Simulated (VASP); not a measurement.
Calculation: PBE GGA, VASP's PBE PAW potentials (set 64) (plane waves; VASP).

A VASP calculation is set up with these files.

INCAR:
```
ALGO = Normal
DIPOL = 0.5 0.5 0.5
EDIFF = 1E-5
EDIFFG = -0.03
ENCUT = 400
GGA = PE
IBRION = 2
IDIPOL = 3
ISIF = 2
ISMEAR = 1
LASPH = T
LCHARG = F
LDIPOL = T
LMAXMIX = 4
LREAL = F
LWAVE = T
NELM = 100
NELMIN = 4
NSW = 50
PREC = Normal
SIGMA = 0.1
SYSTEM = Rh(111) slab
```

File POSCAR:
```
Rh(111) slab
1.0
  2.7080520107   0.0000000000   0.0000000000
 -1.3540260054   2.3452413764   0.0000000000
  0.0000000000   0.0000000000  30.5952926611
Rh
7
Cartesian
  0.0000000000   0.0000000000   8.6643115240
  1.3540273594   0.7817463437  10.8754027293
 -0.0000013541   1.5634950327  13.0865245299
  0.0000000000   0.0000000000  15.2976463306
  1.3540273594   0.7817463437  17.5087681312
 -0.0000013541   1.5634950327  19.7198899318
  0.0000000000   0.0000000000  21.9309811371
```

File KPOINTS:
```
Automatic mesh
0
Gamma
12 12 1
0 0 0
```

POTCAR, in this order: Rh_pv (PBE.64 set). Program: vasp_std.

The run wrote:

### OUTCAR
```
 ion  position               nearest neighbor table
   1  0.000  0.000  0.283-   2 2.71   2 2.71   2 2.71
   2  0.667  0.333  0.355-   1 2.71   1 2.71   1 2.71   3 2.71   3 2.71   3 2.71
   3  0.333  0.667  0.428-   2 2.71   2 2.71   4 2.71   4 2.71   4 2.71   2 2.71
   4  0.000  0.000  0.500-   3 2.71   5 2.71   3 2.71   5 2.71   5 2.71   3 2.71
   5  0.667  0.333  0.572-   6 2.71   6 2.71   4 2.71   4 2.71   4 2.71   6 2.71
   6  0.333  0.667  0.645-   7 2.71   7 2.71   7 2.71   5 2.71   5 2.71   5 2.71
   7  0.000  0.000  0.717-   6 2.71   6 2.71   6 2.71
  LATTYP: Found a hexagonal cell.
 ALAT       =     2.7080520107
 C/A-ratio  =    11.2978969902
 Subroutine PRICEL returns:
 Original cell was already a primitive cell.
 Subroutine GETGRP returns: Found 12 space group operations
The static configuration has the point symmetry D_3d.
The dynamic configuration has the point symmetry D_3d.
 Subroutine INISYM returns: Found 12 space group operations
 Subroutine IBZKPT returns following result:
 Found     19 irreducible k-points:

 Following reciprocal coordinates:
            Coordinates               Weight
  0.000000  0.000000  0.000000      1.000000
  0.083333  0.000000  0.000000      6.000000
  0.166667  0.000000  0.000000      6.000000
...
```

OSZICAR:
```
...
DAV:   1     0.107617815507E+04    0.10762E+04   -0.61321E+04  2994   0.142E+03
DAV:   2    -0.185262718344E+02   -0.10947E+04   -0.10633E+04  2605   0.472E+02
DAV:   3    -0.517076228308E+02   -0.33181E+02   -0.31478E+02  2743   0.865E+01
DAV:   4    -0.525100498028E+02   -0.80243E+00   -0.79004E+00  2724   0.119E+01
DAV:   5    -0.525486003218E+02   -0.38551E-01   -0.37108E-01  2983   0.198E+00    0.239E+01
DAV:   6    -0.511990768798E+02    0.13495E+01   -0.18763E+01  2608   0.241E+01    0.162E+01
DAV:   7    -0.105565660503E+03   -0.54367E+02   -0.14010E+02  2956   0.908E+01    0.607E+01
DAV:   8    -0.702020523660E+02    0.35364E+02   -0.77578E+01  2719   0.208E+01    0.362E+01
DAV:   9    -0.627863257028E+02    0.74157E+01   -0.24332E+01  2638   0.260E+01    0.327E+01
DAV:  10    -0.497038866203E+02    0.13082E+02   -0.28015E+01  2748   0.255E+01    0.850E+00
DAV:  11    -0.493746738229E+02    0.32921E+00   -0.61280E+00  2617   0.120E+01    0.494E+00
DAV:  12    -0.492506104154E+02    0.12406E+00   -0.52637E-01  2534   0.491E+00    0.313E+00
DAV:  13    -0.491756101387E+02    0.75000E-01   -0.20901E-01  2597   0.235E+00    0.130E+00
DAV:  14    -0.491828049565E+02   -0.71948E-02   -0.40898E-02  2567   0.121E+00    0.138E+00
DAV:  15    -0.491895175621E+02   -0.67126E-02   -0.72234E-03  2725   0.427E-01    0.158E+00
DAV:  16    -0.491718199665E+02    0.17698E-01   -0.65316E-02  2671   0.136E+00    0.505E-01
DAV:  17    -0.491700687326E+02    0.17512E-02   -0.71534E-03  2564   0.593E-01    0.207E-01
DAV:  18    -0.491697174199E+02    0.35131E-03   -0.19522E-03  2586   0.249E-01    0.712E-02
DAV:  19    -0.491696652396E+02    0.52180E-04   -0.16282E-04  2592   0.833E-02    0.280E-02
DAV:  20    -0.491696889067E+02   -0.23667E-04   -0.79508E-05  2135   0.507E-02    0.290E-02
DAV:  21    -0.491697503594E+02   -0.61453E-04   -0.42803E-05  1790   0.355E-02    0.111E-02
DAV:  22    -0.491698486903E+02   -0.98331E-04   -0.13420E-05  1559   0.165E-02    0.743E-03
DAV:  23    -0.491698890876E+02   -0.40397E-04   -0.45825E-06  1462   0.117E-02    0.561E-03
DAV:  24    -0.491699099772E+02   -0.20890E-04   -0.22975E-06  1455   0.657E-03    0.268E-03
DAV:  25    -0.491699204797E+02   -0.10502E-04   -0.88169E-07  1401   0.349E-03    0.119E-03
DAV:  26    -0.491699276538E+02   -0.71741E-05   -0.76824E-07  1395   0.345E-03
   1 F= -.49169928E+02 E0= -.49169578E+02  d E =-.491699E+02
       N       E                     dE             d eps       ncg     rms          rms(c)
DAV:   1    -0.491178353544E+02    0.52085E-01   -0.71073E+00  2842   0.286E+01    0.544E-01
DAV:   2    -0.492592058906E+02   -0.14137E+00   -0.10152E+00  2570   0.570E+00    0.311E+00
DAV:   3    -0.491847129680E+02    0.74493E-01   -0.29886E-01  2536   0.315E+00    0.341E-01
DAV:   4    -0.491864626883E+02   -0.17497E-02   -0.12531E-02  2596   0.654E-01    0.610E-01
DAV:   5    -0.491864567120E+02    0.59764E-05   -0.73641E-03  2583   0.691E-01    0.580E-01
DAV:   6    -0.491840991324E+02    0.23576E-02   -0.10718E-02  2605   0.777E-01    0.194E-01
DAV:   7    -0.491840167586E+02    0.82374E-04   -0.15408E-03  2595   0.354E-01    0.131E-01
DAV:   8    -0.491838616896E+02    0.15507E-03   -0.51870E-04  2668   0.209E-01    0.601E-02
DAV:   9    -0.491838494258E+02    0.12264E-04   -0.57670E-05  2241   0.508E-02    0.348E-02
DAV:  10    -0.491838425615E+02    0.68643E-05   -0.38738E-05  1451   0.309E-02
   2 F= -.49183843E+02 E0= -.49183700E+02  d E =-.139149E-01
       N       E                     dE             d eps       ncg     rms          rms(c)
DAV:   1    -0.491515889603E+02    0.32260E-01   -0.38142E+00  2842   0.209E+01    0.403E-01
DAV:   2    -0.492257127092E+02   -0.74124E-01   -0.53751E-01  2570   0.415E+00    0.224E+00
DAV:   3    -0.491873197333E+02    0.38393E-01   -0.14617E-01  2528   0.222E+00    0.259E-01
DAV:   4    -0.491884182493E+02   -0.10985E-02   -0.71169E-03  2596   0.498E-01    0.471E-01
DAV:   5    -0.491883347453E+02    0.83504E-04   -0.39003E-03  2567   0.499E-01    0.441E-01
DAV:   6    -0.491869259329E+02    0.14088E-02   -0.59786E-03  2613   0.530E-01    0.110E-01
DAV:   7    -0.491869318041E+02   -0.58711E-05   -0.58276E-04  2594   0.230E-01    0.878E-02
DAV:   8    -0.491868749676E+02    0.56837E-04   -0.23471E-04  2620   0.140E-01    0.557E-02
DAV:   9    -0.491868583058E+02    0.16662E-04   -0.47719E-05  1846   0.456E-02    0.228E-02
DAV:  10    -0.491868558568E+02    0.24490E-05   -0.14669E-05  1444   0.188E-02
   3 F= -.49186856E+02 E0= -.49186836E+02  d E =-.169282E-01
       N       E                     dE             d eps       ncg     rms          rms(c)
DAV:   1    -0.491825015037E+02    0.43568E-02   -0.58095E-01  2912   0.824E+00    0.141E-01
DAV:   2    -0.491879083915E+02   -0.54069E-02   -0.55624E-02  2401   0.144E+00    0.158E-01
DAV:   3    -0.491884915289E+02   -0.58314E-03   -0.56228E-03  2627   0.490E-01    0.303E-01
DAV:   4    -0.491884514952E+02    0.40034E-04   -0.87598E-03  2688   0.490E-01    0.306E-01
DAV:   5    -0.491877391760E+02    0.71232E-03   -0.29178E-03  2662   0.315E-01    0.823E-02
DAV:   6    -0.491877268937E+02    0.12282E-04   -0.27561E-04  2352   0.138E-01    0.622E-02
DAV:   7    -0.491877189344E+02    0.79594E-05   -0.22256E-04  2484   0.116E-01    0.567E-02
DAV:   8    -0.491876972316E+02    0.21703E-04   -0.78376E-05  1562   0.478E-02    0.128E-02
DAV:   9    -0.491876969710E+02    0.26059E-06   -0.53955E-06  1232   0.152E-02
   4 F= -.49187697E+02 E0= -.49187700E+02  d E =-.841114E-03
       N       E                     dE             d eps       ncg     rms          rms(c)
DAV:   1    -0.491867744294E+02    0.92280E-03   -0.11200E-01  2912   0.362E+00    0.631E-02
DAV:   2    -0.491878429926E+02   -0.10686E-02   -0.10855E-02  2408   0.638E-01    0.940E-02
DAV:   3    -0.491881386144E+02   -0.29562E-03   -0.25340E-03  2726   0.277E-01    0.209E-01
DAV:   4    -0.491878424346E+02    0.29618E-03   -0.19412E-03  2670   0.228E-01    0.873E-02
DAV:   5    -0.491877857460E+02    0.56689E-04   -0.25773E-04  2381   0.125E-01    0.377E-02
DAV:   6    -0.491877832085E+02    0.25375E-05   -0.54770E-05  2032   0.658E-02
   5 F= -.49187783E+02 E0= -.49187793E+02  d E =-.927352E-03
       N       E                     dE             d eps       ncg     rms          rms(c)
DAV:   1    -0.491859727242E+02    0.18130E-02   -0.24636E-01  2945   0.540E+00    0.117E-01
DAV:   2    -0.491920577963E+02   -0.60851E-02   -0.38347E-02  2570   0.114E+00    0.717E-01
DAV:   3    -0.491886866045E+02    0.33712E-02   -0.25914E-02  2608   0.864E-01    0.247E-01
DAV:   4    -0.491883145834E+02    0.37202E-03   -0.25978E-03  2684   0.325E-01    0.132E-01
DAV:   5    -0.491881612222E+02    0.15336E-03   -0.49962E-04  2599   0.176E-01    0.365E-02
DAV:   6    -0.491881751879E+02   -0.13966E-04   -0.11805E-04  1875   0.658E-02    0.422E-02
DAV:   7    -0.491881692290E+02    0.59589E-05   -0.27737E-05  1512   0.425E-02
   6 F= -.49188169E+02 E0= -.49188191E+02  d E =-.386020E-03
       N       E                     dE             d eps       ncg     rms          rms(c)
DAV:   1    -0.491689973277E+02    0.19178E-01   -0.22121E+00  2945   0.162E+01    0.315E-01
DAV:   2    -0.492005800662E+02   -0.31583E-01   -0.25507E-01  2542   0.302E+00    0.126E+00
DAV:   3    -0.491954055174E+02    0.51745E-02   -0.12423E-01  2624   0.195E+00    0.858E-01
DAV:   4    -0.491897851729E+02    0.56203E-02   -0.29990E-02  2654   0.966E-01    0.312E-01
DAV:   5    -0.491890058139E+02    0.77936E-03   -0.32998E-03  2639   0.456E-01    0.127E-01
DAV:   6    -0.491890641195E+02   -0.58306E-04   -0.12140E-03  2601   0.206E-01    0.129E-01
DAV:   7    -0.491889775284E+02    0.86591E-04   -0.38076E-04  2467   0.119E-01    0.566E-02
DAV:   8    -0.491889526261E+02    0.24902E-04   -0.73567E-05  2180   0.930E-02    0.235E-02
DAV:   9    -0.491889506212E+02    0.20049E-05   -0.14614E-05  1489   0.206E-02
   7 F= -.49188951E+02 E0= -.49188965E+02  d E =-.116741E-02
```

### OUTCAR
```
------------------------ aborting loop because EDIFF is reached ----------------------------------------
  FORCE on cell =-STRESS in cart. coord.  units (eV):
  Direction    XX          YY          ZZ          XY          YZ          ZX
  --------------------------------------------------------------------------------------
  Total       -2.9587190     -2.9587178     -1.1499107      0.0000000      0.0000000      0.0000000
  in kB      -24.3958042    -24.3957947     -9.4814670      0.0000000      0.0000000      0.0000000
  external PRESSURE =     -19.4243553 kB  Pullay stress =       0.0000000 kB
  volume of cell :      194.31
      direct lattice vectors                 reciprocal lattice vectors
     2.708052011  0.000000000  0.000000000     0.369269126  0.213197671  0.000000000
    -1.354026005  2.345241376  0.000000000     0.000000000  0.426395343  0.000000000
     0.000000000  0.000000000 30.595292661     0.000000000  0.000000000  0.032684767
 POSITION                                       TOTAL-FORCE (eV/Angst)
 -----------------------------------------------------------------------------------
      0.00000      0.00000      8.70722         0.000000     -0.000000      0.017983
      1.35403      0.78175     10.87582         0.000000     -0.000000      0.001718
     -0.00000      1.56350     13.06968        -0.000000      0.000000      0.020199
      0.00000      0.00000     15.29765         0.000000      0.000000      0.000000
      1.35403      0.78175     17.52562        -0.000000     -0.000000     -0.020199
     -0.00000      1.56350     19.71947         0.000000      0.000000     -0.001718
      0.00000      0.00000     21.88808         0.000000      0.000000     -0.017983
 -----------------------------------------------------------------------------------
    total drift:                                0.000000      0.000000      0.000000
  FREE ENERGIE OF THE ION-ELECTRON SYSTEM (eV)
  ---------------------------------------------------
  free  energy   TOTEN  =       -49.1889506212 eV

  energy  without entropy=      -49.1889926278  energy(sigma->0) =      -49.18896462

 reached required accuracy - stopping structural energy minimisation
```
(Selected blocks of OUTCAR.)

CONTCAR:
```
Rh(111) slab
   1.00000000000000
     2.7080520106999999    0.0000000000000000    0.0000000000000000
    -1.3540260054000000    2.3452413764000002    0.0000000000000000
     0.0000000000000000    0.0000000000000000   30.5952926611000002
  Rh
     7
Direct
     0.0000000000000000    0.0000000000000000    0.2845933129180558
     0.6666669999999968    0.3333330000000032    0.3554737243827586
     0.3333330000000032    0.6666669999999968    0.4271792941292867
     0.0000000000000000    0.0000000000000000    0.5000000000000000
     0.6666669999999968    0.3333330000000032    0.5728207058707133
     0.3333330000000032    0.6666669999999968    0.6445262756172415
     0.0000000000000000    0.0000000000000000    0.7154066870819442
```

### OUTCAR
```
 val. band max:        3.2487569585   @ k =   0.1667   0.1667   0.0000

 cond. band min:       3.2939844185   @ k =   0.3333   0.3333   0.0000


 Fermi energy:         3.2877795843

 k-point     1 :       0.0000    0.0000    0.0000
  band No.  band energies     occupation
      1     -43.7235      2.00000
      2     -43.6754      2.00000
      3     -43.4657      2.00000
      4     -43.3081      2.00000
      5     -43.2101      2.00000
      6     -43.2101      2.00000
      7     -43.2096      2.00000
      8     -43.2096      2.00000
      9     -43.1098      2.00000
     10     -43.1098      2.00000
     11     -43.1052      2.00000
     12     -43.0926      2.00000
     13     -43.0926      2.00000
     14     -43.0390      2.00000
     15     -43.0390      2.00000
     16     -42.8243      2.00000
     17     -42.8230      2.00000
     18     -42.7666      2.00000
     19     -42.7666      2.00000
     20     -42.7665      2.00000
     21     -42.7665      2.00000
     22      -4.3344      2.00000
     23      -3.8771      2.00000
     24      -3.1489      2.00000
     25      -2.6404      2.00000
     26      -2.5963      2.00000
     27      -2.3301      2.00000
     28      -2.2787      2.00000
     29       0.1327      2.00000
     30       0.1359      2.00000
     31       0.2619      2.00000
     32       0.2619      2.00000
     33       0.3350      2.00000
     34       0.3350      2.00000
     35       0.3527      2.00000
     36       0.3690      2.00000
     37       0.3690      2.00000
     38       0.5190      2.00000
     39       0.5191      2.00000
     40       0.5872      2.00000
     41       0.5872      2.00000
     42       0.6021      2.00000
     43       0.8840      2.00000
     44       0.8840      2.00000
     45       0.8907      2.00000
     46       0.8907      2.00000
     47       1.4007      2.00000
     48       2.2579      2.00000
     49       2.2579      2.00000
     50       2.3071      2.00000
     51       2.3071      2.00000
...
```

The cell is a thin slab with vacuum, built from Rh (fcc): (111) face.
